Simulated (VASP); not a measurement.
These are r2SCAN meta-GGA, VASP's PBE PAW potentials (set 64) (plane waves; VASP 6.6.1) values and carry that method's errors.

A VASP calculation is set up with these files.

KPOINTS:
```
Automatic mesh
0
Gamma
8 8 8
0 0 0
```

INCAR:
```
ALGO = Normal
EDIFF = 1E-7
ENCUT = 480
ISIF = 2
ISMEAR = 1
LASPH = .TRUE.
LCHARG = .FALSE.
LMAXMIX = 6
LMIXTAU = .TRUE.
LREAL = .FALSE.
LWAVE = .FALSE.
METAGGA = R2SCAN
NELM = 100
PREC = Accurate
SIGMA = 0.1
SYSTEM = NbIr3
```

POSCAR:
```
NbIr3
1
    3.9044427905     0.0000000000    -0.0000000000
    0.0000000000     3.9044427905     0.0000000000
   -0.0000000000    -0.0000000000     3.9044427905
Nb Ir
1 3
Direct
  0.0000000000   0.0000000000   0.0000000000
  0.5000000000   0.5000000000   0.0000000000
  0.0000000000   0.5000000000   0.5000000000
  0.5000000000   0.0000000000   0.5000000000
```

POTCAR, in this order: Nb_sv Ir (PBE.64 set). Program: vasp_std.

What VASP printed:

File OUTCAR:
```
 ion  position               nearest neighbor table
   1  0.000  0.000  0.000-   2 2.76   3 2.76   4 2.76   3 2.76   4 2.76   2 2.76   3 2.76   3 2.76
                             2 2.76   4 2.76   4 2.76   2 2.76
   2  0.500  0.500  0.000-   1 2.76   3 2.76   4 2.76   3 2.76   4 2.76   1 2.76   4 2.76   4 2.76
                             1 2.76   3 2.76   3 2.76   1 2.76
   3  0.000  0.500  0.500-   1 2.76   2 2.76   4 2.76   1 2.76   2 2.76   1 2.76   4 2.76   1 2.76
                             2 2.76   4 2.76   2 2.76   4 2.76
   4  0.500  0.000  0.500-   1 2.76   2 2.76   3 2.76   1 2.76   2 2.76   2 2.76   3 2.76   2 2.76
                             1 2.76   3 2.76   1 2.76   3 2.76
  LATTYP: Found a simple cubic cell.
 ALAT       =     3.9044427905
 Subroutine PRICEL returns:
 Original cell was already a primitive cell.
 Subroutine GETGRP returns: Found 48 space group operations
The static configuration has the point symmetry O_h .
The dynamic configuration has the point symmetry O_h .
 Subroutine INISYM returns: Found 48 space group operations
 Subroutine IBZKPT returns following result:
 Found     35 irreducible k-points:

 Following reciprocal coordinates:
            Coordinates               Weight
  0.000000  0.000000  0.000000      1.000000
  0.125000  0.000000  0.000000      6.000000
  0.250000  0.000000  0.000000      6.000000
  0.375000  0.000000  0.000000      6.000000
  0.500000  0.000000  0.000000      3.000000
  0.125000  0.125000  0.000000     12.000000
  0.250000  0.125000  0.000000     24.000000
  0.375000  0.125000  0.000000     24.000000
  0.500000  0.125000  0.000000     12.000000
  0.250000  0.250000  0.000000     12.000000
  0.375000  0.250000  0.000000     24.000000
  0.500000  0.250000  0.000000     12.000000
  0.375000  0.375000  0.000000     12.000000
  0.500000  0.375000  0.000000     12.000000
  0.500000  0.500000  0.000000      3.000000
  0.125000  0.125000  0.125000      8.000000
  0.250000  0.125000  0.125000     24.000000
  0.375000  0.125000  0.125000     24.000000
...
```

**OSZICAR**
```
       N       E                     dE             d eps       ncg     rms          rms(c)
DAV:   1     0.305651499649E+03    0.30565E+03   -0.19400E+04  1680   0.167E+03
DAV:   2    -0.164576206898E+03   -0.47023E+03   -0.46179E+03  1696   0.562E+02
DAV:   3    -0.196556488147E+03   -0.31980E+02   -0.31065E+02  2616   0.135E+02
DAV:   4    -0.198642694956E+03   -0.20862E+01   -0.20751E+01  2696   0.351E+01
DAV:   5    -0.198723924641E+03   -0.81230E-01   -0.81131E-01  2576   0.586E+00    0.255E+01
DAV:   6    -0.184984365479E+03    0.13740E+02   -0.11228E+01  2248   0.336E+01    0.757E+00
DAV:   7    -0.184004681876E+03    0.97968E+00   -0.31210E+00  2792   0.132E+01    0.343E+00
DAV:   8    -0.184668060403E+03   -0.66338E+00   -0.81247E-01  1952   0.634E+00    0.236E+00
DAV:   9    -0.184272600019E+03    0.39546E+00   -0.19094E+00  2584   0.997E+00    0.193E+00
DAV:  10    -0.184623339922E+03   -0.35074E+00   -0.13839E+00  2144   0.851E+00    0.302E-01
DAV:  11    -0.184716264883E+03   -0.92925E-01   -0.93066E-02  2512   0.252E+00    0.278E-01
DAV:  12    -0.184712935428E+03    0.33295E-02   -0.46651E-03  2576   0.540E-01    0.206E-01
DAV:  13    -0.184715304105E+03   -0.23687E-02   -0.12050E-02  2728   0.791E-01    0.491E-02
DAV:  14    -0.184715472625E+03   -0.16852E-03   -0.11536E-03  2352   0.299E-01    0.233E-02
DAV:  15    -0.184715598141E+03   -0.12552E-03   -0.91878E-05  2640   0.793E-02    0.228E-02
DAV:  16    -0.184715789570E+03   -0.19143E-03   -0.11326E-04  1880   0.866E-02    0.924E-03
DAV:  17    -0.184715808464E+03   -0.18894E-04   -0.15042E-05  2832   0.342E-02    0.629E-03
DAV:  18    -0.184715808000E+03    0.46388E-06   -0.47504E-06  2032   0.203E-02    0.502E-03
DAV:  19    -0.184715809128E+03   -0.11281E-05   -0.10922E-06  2616   0.798E-03    0.370E-03
DAV:  20    -0.184715809128E+03   -0.60027E-09   -0.20169E-06  2824   0.937E-03    0.711E-04
DAV:  21    -0.184715809309E+03   -0.18083E-06   -0.15203E-07  1328   0.367E-03    0.814E-04
DAV:  22    -0.184715809330E+03   -0.20639E-07   -0.38496E-08  1216   0.207E-03
   1 F= -.18471581E+03 E0= -.18471565E+03  d E =-.465519E-03
```

**OUTCAR**
```
------------------------ aborting loop because EDIFF is reached ----------------------------------------
  FORCE on cell =-STRESS in cart. coord.  units (eV):
  Direction    XX          YY          ZZ          XY          YZ          ZX
  --------------------------------------------------------------------------------------
  Total       -0.0379168     -0.0379168     -0.0379168     -0.0000000      0.0000000     -0.0000000
  in kB       -1.0206216     -1.0206216     -1.0206216     -0.0000000      0.0000000     -0.0000000
  external PRESSURE =      -1.0206216 kB  Pullay stress =       0.0000000 kB
  volume of cell :       59.52
      direct lattice vectors                 reciprocal lattice vectors
     3.904442791  0.000000000  0.000000000     0.256118492  0.000000000  0.000000000
     0.000000000  3.904442791  0.000000000     0.000000000  0.256118492  0.000000000
     0.000000000  0.000000000  3.904442791     0.000000000  0.000000000  0.256118492
 POSITION                                       TOTAL-FORCE (eV/Angst)
 -----------------------------------------------------------------------------------
      0.00000      0.00000      0.00000         0.000000      0.000000      0.000000
      1.95222      1.95222      0.00000         0.000000      0.000000      0.000000
      0.00000      1.95222      1.95222         0.000000      0.000000      0.000000
      1.95222      0.00000      1.95222         0.000000      0.000000      0.000000
 -----------------------------------------------------------------------------------
    total drift:                                0.000000      0.000000      0.000000
  FREE ENERGIE OF THE ION-ELECTRON SYSTEM (eV)
  ---------------------------------------------------
  free  energy   TOTEN  =      -184.7158093299 eV

  energy  without entropy=     -184.7153438113  energy(sigma->0) =     -184.71565416
```
(Selected blocks of OUTCAR.)

The structure comes from a computed database's NbIr3 entry (Pm-3m); how it stands against other phases isn't given here. It was relaxed first.
